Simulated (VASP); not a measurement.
Computed with HSE06 screened hybrid, VASP's PBE PAW potentials (set 64) (plane waves; VASP).

VASP input:

File POSCAR:
```
Hg
8.5299980
  0.4112975465  -0.0051897356  -0.0149042939
 -0.1868116338   0.3683526219   0.0104755347
 -0.1530323873  -0.1539815352   1.0000000003
Hg
3
Cart
  0.0447172287   0.2232775835   0.3362647069
  0.0267362966  -0.0140962323   0.6593065342
  0.0000000000   0.0000000000   0.0000000000
```

**KPOINTS_OPT**
```
named points and PBE's band edges
11
Reciprocal
  0.000000   0.000000   0.000000 1 ! GAMMA
 -0.500000   0.000000   0.000000 1 ! Z
  0.000000  -0.500000   0.000000 1 ! Y
  0.000000   0.000000  -0.500000 1 ! X
  0.000000   0.500000  -0.500000 1 ! V_2
 -0.500000   0.000000   0.500000 1 ! U_2
 -0.500000   0.500000   0.000000 1 ! T_2
 -0.409090   0.409090   0.409090 1 ! near an edge
 -0.454550   0.454550   0.454550 1 ! near an edge
 -0.363640   0.363640   0.363640 1 ! near an edge
  0.000000   0.000000  -0.454550 1 ! near an edge
```

INCAR:
```
SYSTEM = Hg
PREC = Accurate
ENCUT = 400
EDIFF = 1E-6
NELM = 60
ALGO = Normal
LREAL = .FALSE.
LASPH = .TRUE.
ISMEAR = 0
SIGMA = 0.05
GGA = PE
HFSCREEN = 0.2
AEXX = 0.25
LHFCALC = .TRUE.
PRECFOCK = Fast
ISYM = 3
LMAXMIX = 6
LWAVE = .FALSE.
LCHARG = .FALSE.
ISIF = 2
```

File KPOINTS:
```
K-points
0
gamma
 6 6 2
```

POTCAR, in this order: Hg (PBE.64 set). Program: vasp_std. Read from the step before: WAVECAR.

What VASP printed:

### OSZICAR
```
       N       E                     dE             d eps       ncg     rms          rms(c)
DAV:   1    -0.696062248271E+00   -0.69606E+00   -0.10624E+00  1760   0.949E+00    0.272E+00
DAV:   2    -0.674138996658E+00    0.21923E-01   -0.13993E-01  1760   0.345E+00    0.129E+00
DAV:   3    -0.670917143416E+00    0.32219E-02   -0.24361E-02  1922   0.140E+00    0.864E-01
DAV:   4    -0.671514492824E+00   -0.59735E-03   -0.20129E-03  1934   0.327E-01    0.568E-01
DAV:   5    -0.671636795741E+00   -0.12230E-03   -0.77200E-05  1946   0.539E-02    0.338E-01
DAV:   6    -0.671666389793E+00   -0.29594E-04   -0.31398E-05  1958   0.514E-02    0.200E-01
DAV:   7    -0.671680016330E+00   -0.13627E-04   -0.10187E-05  1958   0.267E-02    0.120E-01
DAV:   8    -0.671686859782E+00   -0.68435E-05   -0.25537E-06  1382   0.121E-02    0.727E-02
DAV:   9    -0.671690380459E+00   -0.35207E-05   -0.94569E-07  1116   0.744E-03    0.442E-02
DAV:  10    -0.671692242573E+00   -0.18621E-05   -0.34368E-07  1048   0.456E-03    0.270E-02
DAV:  11    -0.671693245017E+00   -0.10024E-05   -0.13573E-07  1012   0.288E-03    0.165E-02
DAV:  12    -0.671693797299E+00   -0.55228E-06   -0.58494E-08   988   0.194E-03
   1 F= -.67169380E+00 E0= -.67101364E+00  d E =-.136032E-02
       N       E                     dE             ncg
```

### OUTCAR
```
------------------------ aborting loop because EDIFF is reached ----------------------------------------
  FORCE on cell =-STRESS in cart. coord.  units (eV):
  Direction    XX          YY          ZZ          XY          YZ          ZX
  --------------------------------------------------------------------------------------
  Total       -0.1419571     -0.0846068      0.1838896      0.0203775     -0.1332888     -0.1522075
  in kB       -2.4440793     -1.4566771      3.1660329      0.3508401     -2.2948373     -2.6205601
  external PRESSURE =      -0.2449078 kB  Pullay stress =       0.0000000 kB
  volume of cell :       93.06
      direct lattice vectors                 reciprocal lattice vectors
     3.508367249 -0.044268434 -0.127133597     0.289272301  0.144812629  0.066566502
    -1.593502863  3.142047128  0.089356290     0.005852226  0.319805908  0.050139785
    -1.305365958 -1.313462187  8.529998003     0.004250094 -0.001191808  0.117700207
 POSITION                                       TOTAL-FORCE (eV/Angst)
 -----------------------------------------------------------------------------------
      0.38144      1.90456      2.86834        -0.002559      0.002732     -0.004786
      0.22806     -0.12024      5.62388         0.002559     -0.002732      0.004786
      0.00000      0.00000      0.00000         0.000000      0.000000      0.000000
 -----------------------------------------------------------------------------------
    total drift:                                0.000000     -0.000000      0.000000
  FREE ENERGIE OF THE ION-ELECTRON SYSTEM (eV)
  ---------------------------------------------------
  free  energy   TOTEN  =        -0.6716937973 eV

  energy  without entropy=       -0.6703334811  energy(sigma->0) =       -0.67101364

  exchange ACFDT corr.  =         0.00000000  see jH, gK, PRB 81, 115126
```
(Selected blocks of OUTCAR.)

The structure comes from a computed database's Hg entry; how it stands against other phases isn't given here. It was relaxed first with PBE, not HSE06, which changed the volume by +12 %. The k-mesh is coarse (spacing up to 0.37 per Å, 2π included), so the numbers may not be converged in it.
